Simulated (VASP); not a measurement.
These are PBE GGA, VASP's PBE PAW potentials (set 64) (plane waves; VASP) values and carry that method's errors.

Input for VASP

### INCAR
```
ALGO  =  Normal
EDIFF  =  1E-7
ENCUT  =  400
GGA  =  PE
IBRION  =  6
ISIF  =  2
ISMEAR  =  1
LASPH  =  .TRUE.
LCHARG  =  .FALSE.
LMAXMIX  =  4
LPHON_DISPERSION  =  .TRUE.
LREAL  =  .FALSE.
LWAVE  =  .FALSE.
NELM  =  100
NFREE  =  2
NSW  =  1
POTIM  =  0.015
PREC  =  Accurate
SIGMA  =  0.1
SYSTEM  =  Mo
```

QPOINTS:
```
k-points along high-symmetry lines
13
Line-mode
Cartesian
  0.000000   0.000000   0.000000 ! GAMMA
  0.000000   0.316455   0.000000 ! H

  0.000000   0.316455   0.000000 ! H
  0.158228   0.158228   0.000000 ! N

  0.158228   0.158228   0.000000 ! N
  0.000000   0.000000   0.000000 ! GAMMA

  0.000000   0.000000   0.000000 ! GAMMA
  0.158228   0.158228   0.158228 ! P

  0.158228   0.158228   0.158228 ! P
  0.000000   0.316455   0.000000 ! H

  0.158228   0.158228   0.158228 ! P
  0.158228   0.158228   0.000000 ! N
```

**KPOINTS**
```
Automatic mesh
0
Gamma
3 3 3
0 0 0
```

### POSCAR
```
Mo
1
   -6.3200054868     6.3200054868     6.3200054868
    6.3200054868    -6.3200054868     6.3200054868
    6.3200054868     6.3200054868    -6.3200054868
Mo
64
Direct
  0.0000000000   0.0000000000   0.0000000000
  0.0000000000   0.0000000000   0.2500000000
  0.0000000000   0.0000000000   0.5000000000
  0.0000000000   0.0000000000   0.7500000000
  0.0000000000   0.2500000000   0.0000000000
  0.0000000000   0.2500000000   0.2500000000
  0.0000000000   0.2500000000   0.5000000000
  0.0000000000   0.2500000000   0.7500000000
  0.0000000000   0.5000000000   0.0000000000
  0.0000000000   0.5000000000   0.2500000000
  0.0000000000   0.5000000000   0.5000000000
  0.0000000000   0.5000000000   0.7500000000
  0.0000000000   0.7500000000   0.0000000000
  0.0000000000   0.7500000000   0.2500000000
  0.0000000000   0.7500000000   0.5000000000
  0.0000000000   0.7500000000   0.7500000000
  0.2500000000   0.0000000000   0.0000000000
  0.2500000000   0.0000000000   0.2500000000
  0.2500000000   0.0000000000   0.5000000000
  0.2500000000   0.0000000000   0.7500000000
  0.2500000000   0.2500000000   0.0000000000
  0.2500000000   0.2500000000   0.2500000000
  0.2500000000   0.2500000000   0.5000000000
  0.2500000000   0.2500000000   0.7500000000
  0.2500000000   0.5000000000   0.0000000000
  0.2500000000   0.5000000000   0.2500000000
  0.2500000000   0.5000000000   0.5000000000
  0.2500000000   0.5000000000   0.7500000000
  0.2500000000   0.7500000000   0.0000000000
  0.2500000000   0.7500000000   0.2500000000
  0.2500000000   0.7500000000   0.5000000000
  0.2500000000   0.7500000000   0.7500000000
  0.5000000000   0.0000000000   0.0000000000
  0.5000000000   0.0000000000   0.2500000000
  0.5000000000   0.0000000000   0.5000000000
  0.5000000000   0.0000000000   0.7500000000
  0.5000000000   0.2500000000   0.0000000000
  0.5000000000   0.2500000000   0.2500000000
  0.5000000000   0.2500000000   0.5000000000
  0.5000000000   0.2500000000   0.7500000000
  0.5000000000   0.5000000000   0.0000000000
  0.5000000000   0.5000000000   0.2500000000
  0.5000000000   0.5000000000   0.5000000000
  0.5000000000   0.5000000000   0.7500000000
  0.5000000000   0.7500000000   0.0000000000
  0.5000000000   0.7500000000   0.2500000000
  0.5000000000   0.7500000000   0.5000000000
  0.5000000000   0.7500000000   0.7500000000
  0.7500000000   0.0000000000   0.0000000000
  0.7500000000   0.0000000000   0.2500000000
  0.7500000000   0.0000000000   0.5000000000
  0.7500000000   0.0000000000   0.7500000000
  0.7500000000   0.2500000000   0.0000000000
  0.7500000000   0.2500000000   0.2500000000
  0.7500000000   0.2500000000   0.5000000000
  0.7500000000   0.2500000000   0.7500000000
  0.7500000000   0.5000000000   0.0000000000
  0.7500000000   0.5000000000   0.2500000000
  0.7500000000   0.5000000000   0.5000000000
  0.7500000000   0.5000000000   0.7500000000
  0.7500000000   0.7500000000   0.0000000000
  0.7500000000   0.7500000000   0.2500000000
  0.7500000000   0.7500000000   0.5000000000
  0.7500000000   0.7500000000   0.7500000000
```

POTCAR, in this order: Mo_sv (PBE.64 set). Program: vasp_std.

The resulting files:

File OUTCAR:
```
 ion  position               nearest neighbor table
   1  0.000  0.000  0.000-   2 2.74   4 2.74   5 2.74  13 2.74  17 2.74  22 2.74  49 2.74  64 2.74
                            21 3.16  16 3.16   6 3.16  52 3.16  61 3.16  18 3.16
   2  0.000  0.000  0.250-   1 2.74   3 2.74   6 2.74  14 2.74  18 2.74  23 2.74  50 2.74  61 2.74
                            22 3.16   7 3.16  49 3.16  13 3.16  19 3.16  62 3.16
   3  0.000  0.000  0.500-   2 2.74   4 2.74   7 2.74  15 2.74  19 2.74  24 2.74  51 2.74  62 2.74
                            23 3.16   8 3.16  50 3.16  14 3.16  20 3.16  63 3.16
   4  0.000  0.000  0.750-   1 2.74   3 2.74   8 2.74  16 2.74  20 2.74  21 2.74  52 2.74  63 2.74
                             5 3.16  24 3.16  51 3.16  17 3.16  15 3.16  64 3.16
   5  0.000  0.250  0.000-   1 2.74   6 2.74   8 2.74   9 2.74  21 2.74  26 2.74  52 2.74  53 2.74
                            25 3.16  10 3.16  49 3.16   4 3.16  22 3.16  56 3.16
   6  0.000  0.250  0.250-   2 2.74   5 2.74   7 2.74  10 2.74  22 2.74  27 2.74  49 2.74  54 2.74
                            26 3.16  11 3.16   1 3.16  50 3.16  53 3.16  23 3.16
   7  0.000  0.250  0.500-   3 2.74   6 2.74   8 2.74  11 2.74  23 2.74  28 2.74  50 2.74  55 2.74
                            27 3.16  12 3.16   2 3.16  51 3.16  54 3.16  24 3.16
   8  0.000  0.250  0.750-   4 2.74   5 2.74   7 2.74  12 2.74  24 2.74  25 2.74  51 2.74  56 2.74
                             3 3.16  28 3.16  21 3.16  52 3.16  55 3.16   9 3.16
   9  0.000  0.500  0.000-   5 2.74  10 2.74  12 2.74  13 2.74  25 2.74  30 2.74  56 2.74  57 2.74
                            29 3.16  14 3.16  53 3.16   8 3.16  26 3.16  60 3.16
  10  0.000  0.500  0.250-   6 2.74   9 2.74  11 2.74  14 2.74  26 2.74  31 2.74  53 2.74  58 2.74
                            30 3.16  15 3.16   5 3.16  54 3.16  57 3.16  27 3.16
  11  0.000  0.500  0.500-   7 2.74  10 2.74  12 2.74  15 2.74  27 2.74  32 2.74  54 2.74  59 2.74
                            31 3.16  16 3.16   6 3.16  55 3.16  58 3.16  28 3.16
  12  0.000  0.500  0.750-   8 2.74   9 2.74  11 2.74  16 2.74  28 2.74  29 2.74  55 2.74  60 2.74
                             7 3.16  32 3.16  25 3.16  56 3.16  59 3.16  13 3.16
  13  0.000  0.750  0.000-   1 2.74   9 2.74  14 2.74  16 2.74  18 2.74  29 2.74  60 2.74  61 2.74
                            12 3.16  30 3.16  57 3.16  17 3.16   2 3.16  64 3.16
  14  0.000  0.750  0.250-   2 2.74  10 2.74  13 2.74  15 2.74  19 2.74  30 2.74  57 2.74  62 2.74
                             3 3.16  31 3.16  18 3.16  58 3.16  61 3.16   9 3.16
  15  0.000  0.750  0.500-   3 2.74  11 2.74  14 2.74  16 2.74  20 2.74  31 2.74  58 2.74  63 2.74
                             4 3.16  32 3.16  19 3.16  59 3.16  62 3.16  10 3.16
  16  0.000  0.750  0.750-   4 2.74  12 2.74  13 2.74  15 2.74  17 2.74  32 2.74  59 2.74  64 2.74
                            29 3.16   1 3.16  11 3.16  60 3.16  63 3.16  20 3.16
  17  0.250  0.000  0.000-   1 2.74  16 2.74  18 2.74  20 2.74  21 2.74  29 2.74  33 2.74  38 2.74
                             4 3.16  32 3.16  13 3.16  34 3.16  37 3.16  22 3.16
  18  0.250  0.000  0.250-   2 2.74  13 2.74  17 2.74  19 2.74  22 2.74  30 2.74  34 2.74  39 2.74
                            29 3.16  14 3.16   1 3.16  35 3.16  38 3.16  23 3.16
  19  0.250  0.000  0.500-   3 2.74  14 2.74  18 2.74  20 2.74  23 2.74  31 2.74  35 2.74  40 2.74
                            30 3.16  15 3.16   2 3.16  36 3.16  39 3.16  24 3.16
  20  0.250  0.000  0.750-   4 2.74  15 2.74  17 2.74  19 2.74  24 2.74  32 2.74  36 2.74  37 2.74
...
```

File OSZICAR:
```
       N       E                     dE             d eps       ncg     rms          rms(c)
DAV:   1     0.106960119506E+05    0.10696E+05   -0.48389E+05  4360   0.146E+03
DAV:   2    -0.209713908253E+03   -0.10906E+05   -0.10595E+05  4516   0.522E+02
DAV:   3    -0.723002857414E+03   -0.51329E+03   -0.49119E+03  5751   0.101E+02
DAV:   4    -0.741932515705E+03   -0.18930E+02   -0.18474E+02  5136   0.141E+01
DAV:   5    -0.742583972469E+03   -0.65146E+00   -0.64450E+00  5512   0.232E+00    0.115E+02
DAV:   6    -0.706196459340E+03    0.36388E+02   -0.82401E+01  4672   0.159E+01    0.311E+01
DAV:   7    -0.701036819646E+03    0.51596E+01   -0.18162E+01  5000   0.655E+00    0.754E+00
DAV:   8    -0.700712501534E+03    0.32432E+00   -0.56833E-01  5328   0.115E+00    0.161E+00
DAV:   9    -0.700716414806E+03   -0.39133E-02   -0.19532E-02  5536   0.239E-01    0.490E-01
DAV:  10    -0.700717268157E+03   -0.85335E-03   -0.13614E-03  5048   0.672E-02    0.805E-02
DAV:  11    -0.700717287940E+03   -0.19783E-04   -0.63146E-05  5272   0.861E-03    0.186E-02
DAV:  12    -0.700717277409E+03    0.10531E-04   -0.23388E-06  4184   0.182E-03    0.176E-03
DAV:  13    -0.700717279020E+03   -0.16111E-05   -0.10308E-07  3304   0.587E-04    0.118E-03
DAV:  14    -0.700717279556E+03   -0.53631E-06   -0.22273E-08  3016   0.214E-04    0.634E-04
DAV:  15    -0.700717279469E+03    0.87428E-07   -0.10697E-08  2920   0.157E-04
   1 F= -.70071728E+03 E0= -.70070799E+03  d E =-.278578E-01
 Found     1 degrees of freedom:
       N       E                     dE             d eps       ncg     rms          rms(c)
DAV:   1    -0.700711386060E+03    0.58935E-02   -0.16523E+00  6630   0.274E+00    0.199E-01
DAV:   2    -0.700715700761E+03   -0.43147E-02   -0.45314E-02  6998   0.364E-01    0.988E-02
DAV:   3    -0.700715762515E+03   -0.61754E-04   -0.13993E-03  8536   0.707E-02    0.621E-02
DAV:   4    -0.700715735140E+03    0.27375E-04   -0.29282E-04  8344   0.446E-02    0.414E-02
DAV:   5    -0.700715731241E+03    0.38988E-05   -0.71015E-05  8128   0.229E-02    0.136E-02
DAV:   6    -0.700715731100E+03    0.14140E-06   -0.20843E-05  8512   0.116E-02    0.893E-03
DAV:   7    -0.700715730337E+03    0.76332E-06   -0.38534E-06  8335   0.540E-03    0.339E-03
DAV:   8    -0.700715730419E+03   -0.82480E-07   -0.72563E-07  7456   0.208E-03
   2 F= -.70071573E+03 E0= -.70070645E+03  d E =-.278493E-01
       N       E                     dE             d eps       ncg     rms          rms(c)
DAV:   1    -0.700701878459E+03    0.13852E-01   -0.51433E+00  6522   0.422E+00    0.353E-01
DAV:   2    -0.700715730062E+03   -0.13852E-01   -0.14700E-01  6934   0.656E-01    0.198E-01
DAV:   3    -0.700715882649E+03   -0.15259E-03   -0.52019E-03  8584   0.151E-01    0.127E-01
DAV:   4    -0.700715737288E+03    0.14536E-03   -0.11808E-03  8312   0.896E-02    0.685E-02
DAV:   5    -0.700715738782E+03   -0.14931E-05   -0.25351E-04  8176   0.423E-02    0.305E-02
DAV:   6    -0.700715731537E+03    0.72444E-05   -0.75404E-05  8400   0.230E-02    0.164E-02
DAV:   7    -0.700715730321E+03    0.12164E-05   -0.10061E-05  8024   0.861E-03    0.571E-03
DAV:   8    -0.700715730552E+03   -0.23079E-06   -0.30258E-06  8344   0.439E-03    0.340E-03
DAV:   9    -0.700715730381E+03    0.17082E-06   -0.93483E-07  6888   0.255E-03    0.102E-03
DAV:  10    -0.700715730378E+03    0.24884E-08   -0.85638E-08  4464   0.750E-04
   3 F= -.70071573E+03 E0= -.70070645E+03  d E =-.278493E-01
```

File OUTCAR:
```
------------------------ aborting loop because EDIFF is reached ----------------------------------------
  FORCE on cell =-STRESS in cart. coord.  units (eV):
  Direction    XX          YY          ZZ          XY          YZ          ZX
  --------------------------------------------------------------------------------------
  Total       -2.9624516     -2.9691046     -2.9691046      0.0000000      0.0000000      0.0000000
  in kB       -4.7005587     -4.7111152     -4.7111152      0.0000000      0.0000000      0.0000000
  external PRESSURE =      -4.7075964 kB  Pullay stress =       0.0000000 kB
  volume of cell :     1009.75
      direct lattice vectors                 reciprocal lattice vectors
    -6.320005487  6.320005487  6.320005487     0.000000000  0.079113855  0.079113855
     6.320005487 -6.320005487  6.320005487     0.079113855  0.000000000  0.079113855
     6.320005487  6.320005487 -6.320005487     0.079113855  0.079113855  0.000000000
 POSITION                                       TOTAL-FORCE (eV/Angst)
 -----------------------------------------------------------------------------------
     -0.01500      0.00000      0.00000         0.206844      0.000000      0.000000
      1.58000      1.58000     -1.58000        -0.014364     -0.007594      0.007594
      3.16000      3.16000     -3.16000         0.000553     -0.002983      0.002983
      4.74000      4.74000     -4.74000        -0.015259     -0.008215      0.008215
      1.58000     -1.58000      1.58000        -0.014364      0.007594     -0.007594
      3.16000      0.00000      0.00000        -0.041306      0.000000      0.000000
      4.74000      1.58000     -1.58000         0.002075      0.000274     -0.000274
      6.32001      3.16000     -3.16000        -0.000550      0.000014     -0.000014
      3.16000     -3.16000      3.16000         0.000553      0.002983     -0.002983
      4.74000     -1.58000      1.58000         0.002075     -0.000274      0.000274
      6.32001      0.00000      0.00000        -0.006446      0.000000      0.000000
      7.90001      1.58000     -1.58000         0.002099     -0.000227      0.000227
      4.74000     -4.74000      4.74000        -0.015259      0.008215     -0.008215
      6.32001     -3.16000      3.16000        -0.000550     -0.000014      0.000014
      7.90001     -1.58000      1.58000         0.002099      0.000227     -0.000227
      9.48001      0.00000      0.00000        -0.043332      0.000000      0.000000
     -1.58000      1.58000      1.58000        -0.015259      0.008215      0.008215
      0.00000      3.16000      0.00000         0.002735     -0.000195      0.000000
      1.58000      4.74000     -1.58000        -0.000081      0.000283      0.001304
      3.16000      6.32001     -3.16000        -0.002743      0.000000      0.001544
      0.00000      0.00000      3.16000         0.002735      0.000000     -0.000195
      1.58000      1.58000      1.58000        -0.014364     -0.007594     -0.007594
      3.16000      3.16000      0.00000        -0.002661     -0.001472      0.000000
      4.74000      4.74000     -1.58000        -0.000088     -0.001262     -0.000201
      1.58000     -1.58000      4.74000        -0.000081      0.001304      0.000283
      3.16000      0.00000      3.16000        -0.002661      0.000000     -0.001472
      4.74000      1.58000      1.58000         0.002075      0.000274      0.000274
      6.32001      3.16000      0.00000         0.000952     -0.000009      0.000000
      3.16000     -3.16000      6.32001        -0.002743      0.001544      0.000000
      4.74000     -1.58000      4.74000        -0.000088     -0.000201     -0.001262
      6.32001     -0.00000      3.16000         0.000952      0.000000     -0.000009
      7.90001      1.58000      1.58000         0.002099     -0.000227     -0.000227
     -3.16000      3.16000      3.16000         0.000553      0.002983      0.002983
     -1.58000      4.74000      1.58000        -0.000088     -0.000201      0.001262
      0.00000      6.32001      0.00000        -0.001444      0.000000      0.000000
      1.58000      7.90001     -1.58000        -0.000081     -0.000283      0.001304
     -1.58000      1.58000      4.74000        -0.000088      0.001262     -0.000201
      0.00000      3.16000      3.16000        -0.000550     -0.000014     -0.000014
      1.58000      4.74000      1.58000        -0.000081      0.000283     -0.001304
      3.16000      6.32001      0.00000        -0.001434      0.000000      0.000000
      0.00000      0.00000      6.32001        -0.001444      0.000000      0.000000
      1.58000      1.58000      4.74000        -0.000081     -0.001304      0.000283
      3.16000      3.16000      3.16000         0.000553     -0.002983     -0.002983
      4.74000      4.74000      1.58000        -0.000088     -0.001262      0.000201
      1.58000     -1.58000      7.90001        -0.000081      0.001304     -0.000283
      3.16000     -0.00000      6.32001        -0.001434      0.000000      0.000000
      4.74000      1.58000      4.74000        -0.000088      0.000201     -0.001262
      6.32001      3.16000      3.16000        -0.000550      0.000014      0.000014
     -4.74000      4.74000      4.74000        -0.014364      0.007594      0.007594
     -3.16000      6.32001      3.16000        -0.002661      0.000000      0.001472
     -1.58000      7.90001      1.58000        -0.000088      0.000201      0.001262
      0.00000      9.48001      0.00000         0.002735      0.000195      0.000000
     -3.16000      3.16000      6.32001        -0.002661      0.001472      0.000000
     -1.58000      4.74000      4.74000         0.002075     -0.000274     -0.000274
     -0.00000      6.32001      3.16000         0.000952      0.000000      0.000009
      1.58000      7.90001      1.58000        -0.000081     -0.000283     -0.001304
     -1.58000      1.58000      7.90001        -0.000088      0.001262      0.000201
     -0.00000      3.16000      6.32001         0.000952      0.000009      0.000000
      1.58000      4.74000      4.74000         0.002099      0.000227      0.000227
      3.16000      6.32001      3.16000        -0.002743      0.000000     -0.001544
      0.00000      0.00000      9.48001         0.002735      0.000000      0.000195
      1.58000      1.58000      7.90001        -0.000081     -0.001304     -0.000283
      3.16000      3.16000      6.32001        -0.002743     -0.001544      0.000000
      4.74000      4.74000      4.74000        -0.015259     -0.008215     -0.008215
 -----------------------------------------------------------------------------------
    total drift:                                0.001082     -0.000000     -0.000000
  FREE ENERGIE OF THE ION-ELECTRON SYSTEM (eV)
  ---------------------------------------------------
  free  energy   TOTEN  =      -700.7157303782 eV

  energy  without entropy=     -700.6878810867  energy(sigma->0) =     -700.70644728
```
(Selected blocks of OUTCAR.)

The cell is a supercell, built from Mo (bcc).
